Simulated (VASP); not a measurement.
# FeAs (relaxed from the rock salt structure, space group Fm-3m): computed properties

Level of theory: PBE GGA, VASP's PBE PAW potentials (set 64) (plane waves; VASP 6.6.1).

- space group: Fm-3m (225)
- cell: a = b = c = 4.986 Å, α = β = γ = 90.00°
- volume per atom: 15.49 Å^3/atom
- band gap (over mesh and band path): none (metal, semimetal or under 0.01 eV)
- moment: 2.37 μB per formula unit (ferromagnetic; the primitive cell with one Fe allows no antiferromagnetic order)
- density: 7.01 g/cm³

```cif
data_AsFe
_chemical_formula_sum 'Fe1 As1'
_space_group_name_H-M_alt 'P 1'
_space_group_IT_number 1
_cell_length_a 3.52568
_cell_length_b 3.52568
_cell_length_c 3.52568
_cell_angle_alpha 60.000
_cell_angle_beta 60.000
_cell_angle_gamma 60.000
loop_
_space_group_symop_operation_xyz
  'x, y, z'
loop_
_atom_site_label
_atom_site_type_symbol
_atom_site_fract_x
_atom_site_fract_y
_atom_site_fract_z
_atom_site_occupancy
Fe1 Fe 0.00000 0.00000 0.00000 1
As1 As 0.50000 0.50000 0.50000 1
```
Starting moments (μB, in the order of the record's atoms Fe As): 2.4 0.0.

The structure was generated: FeAs was put into the rock salt type (Fm-3m), which need not be its known phase. It was relaxed first, which changed the volume by -22 %. Symmetry was kept, so distortions that lower it aren't found.
